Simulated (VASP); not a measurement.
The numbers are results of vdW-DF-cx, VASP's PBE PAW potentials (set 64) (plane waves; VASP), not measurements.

Input for VASP

### INCAR
```
SYSTEM  =  AlB2
PREC  =  Accurate; ENCUT  =  520; LREAL  =  .False.
LASPH  =  .True.; ICHARG  =  11
EDIFF  =  1E-7; NELM  =  100; ALGO  =  Normal
ISMEAR  =  0; SIGMA  =  0.05
GGA  =  CX; LUSE_VDW  =  .True.; AGGAC  =  0.0
LWAVE  =  .False.; LCHARG  =  .False.; LORBIT  =  11
```

### KPOINTS
```
k-points along high-symmetry lines
10
Line-mode
Reciprocal
  0.000000   0.000000   0.000000 ! GAMMA
  0.000000   0.500000   0.000000 ! M

  0.000000   0.500000   0.000000 ! M
 -0.333333   0.666667   0.000000 ! K

 -0.333333   0.666667   0.000000 ! K
  0.000000   0.000000   0.000000 ! GAMMA

  0.000000   0.000000   0.000000 ! GAMMA
  0.000000   0.000000   0.500000 ! A

  0.000000   0.000000   0.500000 ! A
  0.000000   0.500000   0.500000 ! L

  0.000000   0.500000   0.500000 ! L
 -0.333333   0.666667   0.500000 ! H

 -0.333333   0.666667   0.500000 ! H
  0.000000   0.000000   0.500000 ! A

  0.000000   0.500000   0.500000 ! L
  0.000000   0.500000   0.000000 ! M

 -0.333333   0.666667   0.500000 ! H
 -0.333333   0.666667   0.000000 ! K
```

### POSCAR
```
AlB2
1.0
  1.5040573106  -2.6051032152   0.0000000000
  1.5040573106   2.6051032152   0.0000000000
  0.0000000000   0.0000000000   3.2858137642
Al B
1 2
Cart
  0.0000000000   0.0000000000   0.0000000000
  1.5040573106   0.8683694751   1.6429068821
  1.5040573106  -0.8683694751   1.6429068821
```

POTCAR, in this order: Al B (PBE.64 set). Program: vasp_std. Read from the step before: CHGCAR.

The run wrote:

OSZICAR:
```
       N       E                     dE             d eps       ncg     rms          rms(c)
DAV:   1     0.716294621716E+01    0.71629E+01   -0.37558E+03  1520   0.860E+02
DAV:   2    -0.136619615628E+02   -0.20825E+02   -0.19557E+02  2016   0.111E+02
DAV:   3    -0.139389935103E+02   -0.27703E+00   -0.26657E+00  1944   0.149E+01
DAV:   4    -0.139397911187E+02   -0.79761E-03   -0.79754E-03  2128   0.730E-01
DAV:   5    -0.139397934471E+02   -0.23284E-05   -0.23287E-05  2000   0.311E-02
DAV:   6    -0.139397934685E+02   -0.21354E-07   -0.22047E-07  2208   0.230E-03
   1 F= -.13939793E+02 E0= -.13939213E+02  d E =-.116044E-02
```

OUTCAR:
```
 val. band max:        9.4857397749   @ k =   0.0000   0.1111   0.0000

 cond. band min:       9.5450249994   @ k =   0.0000   0.2778   0.5000



 k-point     1 :       0.0000    0.0000    0.0000
  band No.  band energies     occupation
      1      -5.7156      2.00000
      2       4.7981      2.00000
      3       8.4311      2.00000
      4       8.4311      2.00000
      5       9.2889      2.00000
      6      13.4214      0.00000
      7      13.4214      0.00000
      8      16.9459      0.00000

 k-point     2 :       0.0000    0.0556    0.0000
  band No.  band energies     occupation
      1      -5.6579      2.00000
      2       4.8571      2.00000
      3       8.0893      2.00000
      4       8.2486      2.00000
      5       9.3360      2.00000
      6      13.3828      0.00000
      7      13.7156      0.00000
      8      17.0449      0.00000

 k-point     3 :       0.0000    0.1111    0.0000
  band No.  band energies     occupation
      1      -5.4851      2.00000
      2       5.0336      2.00000
      3       7.2072      2.00000
      4       7.8043      2.00000
      5       9.4857      1.87635
      6      13.2261      0.00000
      7      14.4920      0.00000
      8      17.2976      0.00000

 k-point     4 :       0.0000    0.1667    0.0000
  band No.  band energies     occupation
      1      -5.1978      2.00000
      2       5.3265      2.00000
      3       6.0398      2.00000
      4       7.2655      2.00000
      5       9.7370      0.00000
      6      12.9575      0.00000
      7      15.5713      0.00000
      8      17.4333      0.00000

 k-point     5 :       0.0000    0.2222    0.0000
  band No.  band energies     occupation
      1      -4.7970      2.00000
      2       4.7621      2.00000
      3       5.7333      2.00000
      4       6.7372      2.00000
      5      10.0815      0.00000
      6      12.6508      0.00000
      7      16.2322      0.00000
      8      16.8203      0.00000
...
```

The density is held fixed in this step, so its total energy and stress have no physical meaning.

The compound is AlB2 in the AlB2 type structure. It was relaxed first. The electron count is odd and the run is not spin-polarised, which forces a metal.
